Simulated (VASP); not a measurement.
Method: MS2 meta-GGA, VASP's PBE PAW potentials (set 64) (plane waves; VASP 6.6.1).

Input for VASP

File POSCAR:
```
Li2Se
1.0
  0.0000000000   2.9854506504   2.9854506504
  2.9854506504   0.0000000000   2.9854506504
  2.9854506504   2.9854506504   0.0000000000
Li Se
2 1
Cart
  1.4927253252   1.4927253252   1.4927253252
  4.4781759756   4.4781759756   4.4781759756
  2.9854506504   0.0000000000   2.9854506504
```

INCAR:
```
SYSTEM = Li2Se
PREC = Accurate
ENCUT = 520
EDIFF = 1E-6
NELM = 100
ALGO = Normal
LREAL = .FALSE.
LASPH = .TRUE.
ISMEAR = 0
SIGMA = 0.05
METAGGA = MS2
LMIXTAU = .TRUE.
LMAXMIX = 4
LWAVE = .FALSE.
LCHARG = .FALSE.
IBRION = 2
ISIF = 3
NSW = 60
EDIFFG = -0.02
```

KPOINTS:
```
Automatic mesh
0
Gamma
6 6 6
0 0 0
```

POTCAR, in this order: Li_sv Se (PBE.64 set). Program: vasp_std.

What VASP printed:

### OSZICAR
```
       N       E                     dE             d eps       ncg     rms          rms(c)
DAV:   1     0.245154096213E+02    0.24515E+02   -0.54992E+03   320   0.111E+03
DAV:   2    -0.140615957901E+02   -0.38577E+02   -0.36789E+02   406   0.181E+02
DAV:   3    -0.192221181837E+02   -0.51605E+01   -0.51420E+01   544   0.497E+01
DAV:   4    -0.193939427063E+02   -0.17182E+00   -0.17178E+00   468   0.102E+01
DAV:   5    -0.193957124725E+02   -0.17698E-02   -0.17697E-02   450   0.107E+00    0.441E+00
DAV:   6    -0.137313421079E+02    0.56644E+01   -0.18780E+00   320   0.195E+01    0.167E+00
DAV:   7    -0.141614718694E+02   -0.43013E+00   -0.10456E+00   328   0.116E+01    0.114E+00
DAV:   8    -0.138234186304E+02    0.33805E+00   -0.73789E-01   320   0.883E+00    0.646E-01
DAV:   9    -0.135796469143E+02    0.24377E+00   -0.12868E-01   496   0.504E+00    0.761E-01
DAV:  10    -0.138405685191E+02   -0.26092E+00   -0.12130E-01   322   0.576E+00    0.721E-01
DAV:  11    -0.138786238621E+02   -0.38055E-01   -0.41399E-02   322   0.325E+00    0.719E-01
DAV:  12    -0.139279972000E+02   -0.49373E-01   -0.57181E-02   320   0.397E+00    0.883E-01
DAV:  13    -0.139409198267E+02   -0.12923E-01   -0.38405E-02   320   0.328E+00    0.898E-01
DAV:  14    -0.139400043208E+02    0.91551E-03   -0.79188E-03   332   0.158E+00    0.707E-01
DAV:  15    -0.139533910128E+02   -0.13387E-01   -0.20830E-02   348   0.205E+00    0.354E-01
DAV:  16    -0.139499710096E+02    0.34200E-02   -0.80559E-03   322   0.128E+00    0.332E-01
DAV:  17    -0.139550953503E+02   -0.51243E-02   -0.18489E-03   332   0.696E-01    0.292E-01
DAV:  18    -0.139596104543E+02   -0.45151E-02   -0.43915E-03   320   0.114E+00    0.133E-01
DAV:  19    -0.139601231690E+02   -0.51271E-03   -0.10433E-03   324   0.433E-01    0.111E-01
DAV:  20    -0.139599518710E+02    0.17130E-03   -0.17215E-04   484   0.187E-01    0.117E-01
DAV:  21    -0.139603481431E+02   -0.39627E-03   -0.29498E-04   328   0.274E-01    0.550E-02
DAV:  22    -0.139603836801E+02   -0.35537E-04   -0.97437E-05   324   0.137E-01    0.302E-02
DAV:  23    -0.139603884571E+02   -0.47769E-05   -0.51910E-06   402   0.303E-02    0.308E-02
DAV:  24    -0.139604352452E+02   -0.46788E-04   -0.90446E-06   402   0.407E-02    0.210E-02
DAV:  25    -0.139605081025E+02   -0.72857E-04   -0.20357E-05   356   0.665E-02    0.142E-02
DAV:  26    -0.139605052063E+02    0.28962E-05   -0.54906E-06   354   0.356E-02    0.135E-02
DAV:  27    -0.139605388472E+02   -0.33641E-04   -0.81240E-06   388   0.416E-02    0.959E-03
DAV:  28    -0.139605448544E+02   -0.60072E-05   -0.92945E-07   450   0.117E-02    0.842E-03
DAV:  29    -0.139605657279E+02   -0.20874E-04   -0.63361E-06   382   0.316E-02    0.495E-03
DAV:  30    -0.139605809441E+02   -0.15216E-04   -0.56496E-06   410   0.297E-02    0.229E-03
DAV:  31    -0.139605811658E+02   -0.22170E-06   -0.27123E-07   202   0.889E-03
   1 F= -.13960581E+02 E0= -.13960581E+02  d E =-.139606E+02
       N       E                     dE             d eps       ncg     rms          rms(c)
DAV:   1    -0.139638677465E+02   -0.32868E-02   -0.10970E-01   340   0.248E+00    0.492E-01
DAV:   2    -0.139637189387E+02    0.14881E-03   -0.13251E-02   346   0.121E+00    0.247E-01
DAV:   3    -0.139619470958E+02    0.17718E-02   -0.55697E-03   346   0.726E-01    0.142E-01
DAV:   4    -0.139622065710E+02   -0.25948E-03   -0.33116E-03   320   0.874E-01    0.799E-02
DAV:   5    -0.139574726703E+02    0.47339E-02   -0.78876E-03   320   0.137E+00    0.239E-02
DAV:   6    -0.139632116194E+02   -0.57389E-02   -0.40206E-03   320   0.946E-01    0.139E-02
DAV:   7    -0.139632458087E+02   -0.34189E-04   -0.18744E-04   514   0.970E-02    0.186E-02
DAV:   8    -0.139631812440E+02    0.64565E-04   -0.42380E-05   320   0.116E-01    0.205E-02
DAV:   9    -0.139632560131E+02   -0.74769E-04   -0.25240E-04   378   0.197E-01    0.815E-03
DAV:  10    -0.139632707300E+02   -0.14717E-04   -0.47617E-05   482   0.848E-02    0.632E-03
DAV:  11    -0.139632571940E+02    0.13536E-04   -0.22643E-05   388   0.656E-02    0.444E-03
DAV:  12    -0.139630804078E+02    0.17679E-03   -0.65417E-04   380   0.306E-01    0.135E-02
DAV:  13    -0.139631455750E+02   -0.65167E-04   -0.26652E-05   346   0.839E-02    0.980E-03
DAV:  14    -0.139632019467E+02   -0.56372E-04   -0.47093E-05   376   0.848E-02    0.428E-03
DAV:  15    -0.139631943740E+02    0.75727E-05   -0.16820E-06   360   0.176E-02    0.496E-03
DAV:  16    -0.139631998215E+02   -0.54476E-05   -0.61820E-07   326   0.109E-02    0.383E-03
DAV:  17    -0.139632009279E+02   -0.11064E-05   -0.61786E-08   166   0.335E-03    0.338E-03
DAV:  18    -0.139632046881E+02   -0.37603E-05   -0.49023E-07   322   0.832E-03    0.267E-03
DAV:  19    -0.139632165837E+02   -0.11896E-04   -0.47714E-06   382   0.264E-02    0.746E-04
DAV:  20    -0.139632185193E+02   -0.19356E-05   -0.12793E-07   184   0.479E-03    0.368E-04
DAV:  21    -0.139632180822E+02    0.43713E-06   -0.24989E-08   160   0.214E-03
   2 F= -.13963218E+02 E0= -.13963218E+02  d E =-.263692E-02
       N       E                     dE             d eps       ncg     rms          rms(c)
DAV:   1    -0.139658675504E+02   -0.26490E-02   -0.20553E-01   356   0.343E+00    0.680E-01
DAV:   2    -0.139654068603E+02    0.46069E-03   -0.23984E-02   350   0.163E+00    0.340E-01
DAV:   3    -0.139618406834E+02    0.35662E-02   -0.10102E-02   356   0.936E-01    0.195E-01
DAV:   4    -0.139617088263E+02    0.13186E-03   -0.65815E-03   320   0.121E+00    0.103E-01
DAV:   5    -0.139538665607E+02    0.78423E-02   -0.14833E-02   320   0.184E+00    0.395E-02
DAV:   6    -0.139638106929E+02   -0.99441E-02   -0.67172E-03   320   0.121E+00    0.168E-02
DAV:   7    -0.139638857338E+02   -0.75041E-04   -0.23847E-04   464   0.126E-01    0.157E-02
DAV:   8    -0.139638452307E+02    0.40503E-04   -0.22057E-05   328   0.863E-02    0.165E-02
DAV:   9    -0.139638451419E+02    0.88790E-07   -0.29360E-05   324   0.762E-02    0.711E-03
DAV:  10    -0.139638522323E+02   -0.70904E-05   -0.61319E-06   360   0.471E-02    0.398E-03
DAV:  11    -0.139638434098E+02    0.88225E-05   -0.10287E-06   328   0.179E-02    0.225E-03
DAV:  12    -0.139638436648E+02   -0.25498E-06   -0.18247E-06   324   0.247E-02
   3 F= -.13963844E+02 E0= -.13963844E+02  d E =-.326250E-02
```

File OUTCAR:
```
------------------------ aborting loop because EDIFF is reached ----------------------------------------
  FORCE on cell =-STRESS in cart. coord.  units (eV):
  Direction    XX          YY          ZZ          XY          YZ          ZX
  --------------------------------------------------------------------------------------
  Total        0.0423175      0.0423175      0.0423175      0.0000000      0.0000000      0.0000000
  in kB        1.3132738      1.3132738      1.3132738      0.0000000      0.0000000      0.0000000
  external PRESSURE =       1.3132738 kB  Pullay stress =       0.0000000 kB
  volume of cell :       51.63
      direct lattice vectors                 reciprocal lattice vectors
    -0.000000000  2.955391394  2.955391394    -0.169182329  0.169182329  0.169182329
     2.955391394 -0.000000000  2.955391394     0.169182329 -0.169182329  0.169182329
     2.955391394  2.955391394 -0.000000000     0.169182329  0.169182329 -0.169182329
 POSITION                                       TOTAL-FORCE (eV/Angst)
 -----------------------------------------------------------------------------------
      1.47770      1.47770      1.47770         0.000000     -0.000000      0.000000
      4.43309      4.43309      4.43309        -0.000000      0.000000     -0.000000
      0.00000      0.00000      0.00000        -0.000000     -0.000000     -0.000000
 -----------------------------------------------------------------------------------
    total drift:                                0.000000     -0.000000      0.000000
  FREE ENERGIE OF THE ION-ELECTRON SYSTEM (eV)
  ---------------------------------------------------
  free  energy   TOTEN  =       -13.9638436648 eV

  energy  without entropy=      -13.9638436648  energy(sigma->0) =      -13.96384366

 reached required accuracy - stopping structural energy minimisation
```
(Selected blocks of OUTCAR.)

File CONTCAR:
```
Li2Se
   1.00000000000000
    -0.0000000000000000    2.9553913935342484    2.9553913935342484
     2.9553913935342484   -0.0000000000000000    2.9553913935342484
     2.9553913935342484    2.9553913935342484   -0.0000000000000000
  Li              Se
     2     1
Direct
     0.2500000000000000    0.2500000000000000    0.2500000000000000
     0.7500000000000000    0.7500000000000000    0.7500000000000000
     0.0000000000000000    0.0000000000000000    0.0000000000000000
```

Energy and stress use the plane-wave basis of the starting cell.

The compound is Li2Se in the antifluorite structure. This run relaxes it. Symmetry was kept, so distortions that lower it aren't found. The start is the result of an earlier pass.
